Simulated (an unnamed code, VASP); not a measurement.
**W (W wire along [100], 3 atoms a period) in two plane-wave programs**

Wanted: the spread between two codes on one cell, functional and k mesh. Of the first pair: The structure shown is the start of the unnamed-code relaxation below; VASP solves that cell, so the two are compared at the walk's first step.

Program: the unnamed code. Level of theory: plane waves, with VASP 6.6.1 beside it; PBE. Results are calculated unless marked as measured.

## 1. The starting structure

The cell holds 3 atoms: 3 W. Its edges and angles: a = 9.970 Å, b = 8.385 Å, c = 3.170 Å, α = 90.0°, β = 90.0°, γ = 90.0°. Vacuum lies along a and b. The structure's axis is c.

## 2. The unnamed code: relaxation, PBE

The unnamed code runs on its default PAW (the set named soft_2) files.

The two programs are compared at the cell with which this relaxation starts, whose forces are those of its first step.

input.yaml reads:

```yaml
crystal:
  lattice:
    - [9.97, 0.0, 0.0]
    - [0.0, 8.385, 0.0]
    - [0.0, 0.0, 3.17]
  atoms:
    - { symbol: W, position: [0.5, 0.405485987, 0.0] }
    - { symbol: W, position: [0.341023069, 0.594514013, 0.5] }
    - { symbol: W, position: [0.658976931, 0.594514013, 0.5] }
kpoints:
  mp_grid: { grid: [1, 1, 26] }
scf:
  occupations: { method: fermi_dirac, width: 0.05 }
hamiltonian:
  xc: pbe
relax:
  cell: { fix: [a, b, alpha, beta, gamma] }
  max_steps: 60
```

Command:

```bash
$ dft run input.yaml --threads 4 --pin off --max-ram 16384MiB --backend cpu --events-out ev --progress --plain --runs-dir out
```

Numbers of over 12 decimals in the logs are rounded to 6 here.

The log of the run:

```text
Engine: dft, aarch64-unknown-linux-gnu
Pseudopotentials: kind: paw
Pseudopotential: W, paw, valence charge 14, recommended cutoff 420 eV (normal), W.paw
Functional definition: PBE
  parameter kappa = 0.804
  parameter beta = 0.066725
  exchange = pbe_x(kappa = kappa, mu = beta*pi^2/3)
  correlation = pbe_c(beta = beta)
Crystal: 3 atoms, lattice volume = 265.007 Å³
Basis set: ecut = 420 eV, 5187 PW (Γ), exchange–correlation on 144×120×48 points (8 copies of the dense FFT grid, shifted against one another)
Bands: 26, of which v1, the nominal top of the filled ones, is band 21 counted from 1 (20 counted from 0)
Symmetry: 4 space group operations
Space group: Pmm2 (ITA 25), of the structure as read, at distance tolerance 6.4e-5 Å
k-points: 14 of 26
Non-local potential: W, projectors of the file, l = 0: 3, l = 1: 2, l = 2: 2, l = 3: 1
PAW form: soft (Blöchl's): semilocal exchange-correlation on the pseudo side does not see the compensation charge
PAW one-centre angular grid: W, 590 points (default); XC on 64 Gauss nodes
Initial density: superposition of atomic densities (neutral atoms: chi_scale 0, normalization atom), corrected by the library's trained network
Initial wavefunctions: pseudopotential atomic-orbital guess
Functional: x = pbe(κ = 0.804, μ = 0.219515), c = pbe(β = 0.066725)
SCF iter   1: F=—  HF=-31141.948083 eV  |F-HF|=—  |Δ(HF+E_count)|=         —  Δρ=9.58e-3  dr2=4.95e-1  ethr=1.77e-3  ⟨swp⟩=5.6  Hψ=1497  notcnv=0
preconditioner: auto → LDOS  [metal: Δε(μ)=0.043 eV  Ē_g=2.493 eV  σ=0.050 eV  W_gap=0.21  n_scr=28 (ndim 8)  ℏωp=9.7 eV  f_vac=0.557  D(μ)=8.30/eV (n_scr^D=58)  β→1.0]
SCF iter   2: F=—  HF=-31141.924825 eV  |F-HF|=—  |Δ(HF+E_count)|=   2.33e-2  Δρ=7.35e-3  dr2=2.74e-1  ethr=1.18e-3  ⟨swp⟩=2.6  Hψ=666  notcnv=0
SCF iter   3: F=—  HF=-31141.903122 eV  |F-HF|=—  |Δ(HF+E_count)|=   2.17e-2  Δρ=1.18e-3  dr2=5.55e-3  ethr=6.53e-4  ⟨swp⟩=2.0  Hψ=474  notcnv=0
SCF iter   4: F=—  HF=-31141.904590 eV  |F-HF|=—  |Δ(HF+E_count)|=   1.47e-3  Δρ=4.11e-4  dr2=4.72e-4  ethr=1.32e-5  ⟨swp⟩=2.0  Hψ=488  notcnv=0
SCF iter   5: F=—  HF=-31141.905028 eV  |F-HF|=—  |Δ(HF+E_count)|=   4.38e-4  Δρ=1.92e-4  dr2=1.37e-4  ethr=1.12e-6  ⟨swp⟩=2.0  Hψ=497  notcnv=0
SCF iter   6: F=—  HF=-31141.905092 eV  |F-HF|=—  |Δ(HF+E_count)|=   6.40e-5  Δρ=7.76e-5  dr2=2.39e-5  ethr=3.26e-7  ⟨swp⟩=2.0  Hψ=492  notcnv=0
SCF iter   7: F=—  HF=-31141.905162 eV  |F-HF|=—  |Δ(HF+E_count)|=   7.05e-5  Δρ=2.78e-5  dr2=1.82e-6  ethr=5.70e-8  ⟨swp⟩=2.0  Hψ=491  notcnv=0
SCF iter   8: F=—  HF=-31141.905165 eV  |F-HF|=—  |Δ(HF+E_count)|=   2.61e-6  Δρ=9.66e-6  dr2=1.88e-7  ethr=4.33e-9  ⟨swp⟩=2.0  Hψ=498  notcnv=0
SCF iter   9: F=-31141.905165 eV  HF=-31141.905165 eV  |F-HF|=1.66e-8  |Δ(HF+E_count)|=   4.01e-7  Δρ=2.43e-6  dr2=1.80e-8  ethr=2.38e-10  ⟨swp⟩=5.1  Hψ=1281  notcnv=0
SCF 1 converged in 9 iterations: F = -31141.905165 eV  dr2 = 1.80e-8
  greatest PAW one-centre occupation: 1.000 electrons in one spin orbital (limit 2), on the W atom at site 0 (counted from 0), in its partial waves of l = 0
relax step   1: F+E_penalty+E_count = -31141.90516505 eV  Δ(F+E_penalty+E_count) = +0.000e0 eV  max|allowed force component| = 5.045e0 eV/Å  Δτ_max = 0.0000 Å  P = -7.995 GPa  Ω = 265.007 Å³  fix = [a, b, alpha, beta, gamma]  reactions: a -8.587, b -4.948 GPa  (9 SCF iters, dr2 threshold 1.00e-7 eV, accepted)
[...]
relax step   9: F+E_penalty+E_count = -31145.49662441 eV  Δ(F+E_penalty+E_count) = -2.106e-3 eV  max|allowed force component| = 8.731e-2 eV/Å  Δτ_max = 0.0038 Å  P = -0.001 GPa  Ω = 213.097 Å³  energy of the carried Pulay correction = +3.418e-3 eV  fix = [a, b, alpha, beta, gamma]  reactions: a -0.023, b +0.048 GPa  (6 SCF iters, dr2 threshold 3.00e-7 eV, accepted)
[...]
relax step  10: F+E_penalty+E_count = -31145.49661869 eV  Δ(F+E_penalty+E_count) = +5.715e-6 eV  max|allowed force component| = 6.123e-2 eV/Å  Δτ_max = 0.0053 Å  P = +0.111 GPa  Ω = 213.300 Å³  energy of the carried Pulay correction = +3.402e-3 eV  fix = [a, b, alpha, beta, gamma]  reactions: a +0.122, b +0.266 GPa  (5 SCF iters, dr2 threshold 3.00e-7 eV, accepted)
[...]
relax step  11: F+E_penalty+E_count = -31145.49683457 eV  Δ(F+E_penalty+E_count) = -2.159e-4 eV  max|allowed force component| = 1.594e-3 eV/Å  Δτ_max = 0.0020 Å  P = +0.066 GPa  Ω = 213.137 Å³  energy of the carried Pulay correction = +3.415e-3 eV  fix = [a, b, alpha, beta, gamma]  reactions: a +0.025, b +0.175 GPa  (5 SCF iters, dr2 threshold 2.34e-7 eV, accepted)
[...]
relax step  12: F+E_penalty+E_count = -31145.49500456 eV  Δ(F+E_penalty+E_count) = +1.830e-3 eV  max|allowed force component| = 1.893e-3 eV/Å  Δτ_max = 0.0000 Å  P = +0.063 GPa  Ω = 213.137 Å³  fix = [a, b, alpha, beta, gamma]  reactions: a +0.024, b +0.173 GPa  stress off target by 8.00e-3 GPa on what of the cell is left free  SCF on the basis re-selected at this cell (its energy is not comparable with the rows above)  (7 SCF iters)
basis re-selected at this cell: Δ(F+E_penalty+E_count) = +1.830e-3 eV, ΔP = -0.003 GPa vs the last step (what re-selecting the basis moved, of the pressure what is left beyond the Pulay correction that the steps carried, after the strain that the cell walked since its last selection, with what the two solves' SCF thresholds leave and, on support functions, any second-order correction that the steps lacked; it is no measure of the basis error at this ecutwfc). The dense FFT grid was sized anew with the basis: this SCF ran on 72×60×18 points, the steps before it on 72×60×24, so part of this shift can come from that change (see relax.cell in the input reference). [rest of the remark cut]
SCF converged after 7 iterations
Free energy (F): -31145.495005 eV
Harris-Foulkes:  -31145.495005 eV  (|F-HF|=1.46e-11)
Internal energy: -31145.466967 eV  (E = F + TS)
E sigma→0 (E₀):  -31145.480986 eV
Entropy (-TS):   -0.028038 eV (-9.346 meV/atom)
Fermi energy:    1.709495 eV
--- Per-component energies (eV) ---
  E_band       = -1095.069173
  E_kinetic    = 1340.987968
  E_local      = -11661.516876  (includes V_loc(G=0)·N_el)
  E_nonlocal   = 13.048897
  E_hartree    = 5146.425417
  E_xc         = -791.624885
  E_vxc        = -704.201541  (∫ρ·V_xc dr)
  E_paw        = -25689.277671  (= ΣΔE_a)
  E_vpaw       = -376.238302  (= ΣTr[D̂ρ^β])
  E_aug_tail   = -0.000181  (compensation charges beyond the density's cutoff)
  E_ewald      = 496.490364
  E_smearing   = -0.028038  (= −TS)
  E_closure    = 0.000000  (closes the sum)
  Σ components = -31145.495005   (vs F -31145.495005, Δ=0.00e0)
--- Forces (eV/Å), atoms counted from 1 ---
  atom   1  W      0.00000000     0.00040720     0.00000000
  atom   2  W     -0.00189331    -0.00020372     0.00000000
  atom   3  W      0.00189331    -0.00020372     0.00000000
  max |Σ_I F_I| component: 2.47e-7 eV/Å
--- Stress (GPa, compression-positive) ---
        0.023655       0.000000       0.000000
        0.000000       0.173397       0.000000
        0.000000       0.000000      -0.007996
  P = ⅓ Tr σ = 0.0630 GPa (0.630 kbar)
--- Relaxed structure (11 steps of the walk, 11 accepted, 1 SCFs on fresh bases) ---
  F+E_penalty+E_count = -31145.49500456 eV   max|allowed force component| = 1.893e-3 eV/Å   (the final SCF, on the basis selected at the relaxed cell)
  cell:  # Å, volume = 213.1372 Å³
    - [9.97, 0.0, 0.0]
    - [0.0, 8.385, 0.0]
    - [0.0, 0.0, 2.549535]
  atoms:
    - { symbol: W, position: [0.5, 0.374264, 0.0] }
    - { symbol: W, position: [0.374725, 0.610125, 0.500000] }
    - { symbol: W, position: [0.625275, 0.610125, 0.500000] }
```

Elapsed: 30 s, on 4 threads of Arm Neoverse V1, shared host; peak memory 0.57 GiB.

Reading the cycles: dr2 is the Hartree energy of the density residual (eV), the measure of convergence; HF is the Harris–Foulkes estimate of the energy, which meets the free energy F at convergence.

## 3. VASP: single point, PBE, start cell, pair 1

The same cell, functional, mesh and smearing now go to VASP, with its own data sets.

Lines of VASP's logs that name or quote its potential files are left out.

INCAR reads:

```
SYSTEM = W
PREC = Accurate
ENCUT = 520
EDIFF = 1E-06
NELM = 120
ISMEAR = -1
SIGMA = 0.05
LREAL = .FALSE.
ALGO = Normal
GGA = PE
NBANDS = 15
LASPH = .TRUE.
LORBIT = 11
LWAVE = .FALSE.
LCHARG = .FALSE.
ISIF = 2
GGA_COMPAT = .FALSE.
```

POSCAR reads:

```
W
1.0
    9.9700000000      0.0000000000      0.0000000000
    0.0000000000      8.3850000000      0.0000000000
    0.0000000000      0.0000000000      3.1700000000
W
3
Direct
    0.5000000000      0.4054859869      0.0000000000
    0.3410230692      0.5945140131      0.5000000000
    0.6589769308      0.5945140131      0.5000000000
```

KPOINTS reads:

```
Automatic mesh
0
Gamma
1 1 26
0 0 0
```

PAW data sets: W (PBE family, release 64).

Command:

```bash
$ mpirun -np 1 vasp_std
```

The log of the run:

```text
[banner, memory and clock lines left out]
running    1 mpi-ranks, on    1 nodes
 distrk:  each k-point on    1 cores,    1 groups
 distr:  one band on    1 cores,    1 groups

 POSCAR found type information on POSCAR W
 POSCAR found :  1 types and       3 ions
 LDA part: xc-table for (Slater+PW92), standard interpolation
 POSCAR, INCAR and KPOINTS ok, starting setup
 FFT: planning ... GRIDC
 FFT: planning ... GRID_SOFT
 FFT: planning ... GRID
 WAVECAR not read
 entering main loop
       N       E                     dE             d eps       ncg     rms          rms(c)
DAV:   1     0.593799715031E+02    0.59380E+02   -0.53908E+03   420   0.851E+02
DAV:   2    -0.167603861928E+02   -0.76140E+02   -0.68950E+02   697   0.126E+02
DAV:   3    -0.290679466124E+02   -0.12308E+02   -0.11603E+02   610   0.544E+01
DAV:   4    -0.297347162916E+02   -0.66677E+00   -0.65272E+00   709   0.122E+01
DAV:   5    -0.297574230778E+02   -0.22707E-01   -0.22591E-01   678   0.195E+00    0.172E+01
DAV:   6    -0.271762889158E+02    0.25811E+01   -0.10142E+01   663   0.137E+01    0.830E+00
DAV:   7    -0.285442442492E+02   -0.13680E+01   -0.20592E+01   736   0.168E+01    0.100E+01
DAV:   8    -0.263030970652E+02    0.22411E+01   -0.11203E+01   748   0.143E+01    0.136E+00
DAV:   9    -0.262958294109E+02    0.72677E-02   -0.31415E-01   594   0.327E+00    0.638E-01
DAV:  10    -0.262970683302E+02   -0.12389E-02   -0.50878E-02   739   0.948E-01    0.409E-01
DAV:  11    -0.262964168639E+02    0.65147E-03   -0.10510E-02   717   0.466E-01    0.115E-01
DAV:  12    -0.262974036083E+02   -0.98674E-03   -0.23918E-03   689   0.250E-01    0.950E-02
DAV:  13    -0.262978540162E+02   -0.45041E-03   -0.18358E-03   710   0.212E-01    0.523E-02
DAV:  14    -0.262981862220E+02   -0.33221E-03   -0.25934E-04   583   0.108E-01    0.117E-02
DAV:  15    -0.262982835078E+02   -0.97286E-04   -0.46850E-05   604   0.436E-02    0.967E-03
DAV:  16    -0.262983113419E+02   -0.27834E-04   -0.17999E-05   511   0.290E-02    0.452E-03
DAV:  17    -0.262983103149E+02    0.10270E-05   -0.82010E-06   585   0.191E-02    0.327E-03
DAV:  18    -0.262983101328E+02    0.18202E-06   -0.96366E-07   385   0.709E-03
   1 F= -.26298310E+02 E0= -.26267519E+02  d E =-.615820E-01
```

[end of part 1 of 2]

[Lines on the potential files, build, host, timing and source positions are cut from VASP's logs without a mark.]

[Logs are printed without paths, hosts, clocks, repeated set-up lines and the standing remarks that a program may print on its own settings, such as how far it seeks lower states.]

[Hosts, paths, dates, database ids (printed as entryN), source tags and the programs' standing remarks are cut or masked in the printed files.]

[VASP runs that did not converge can be left out without a line of their own.]
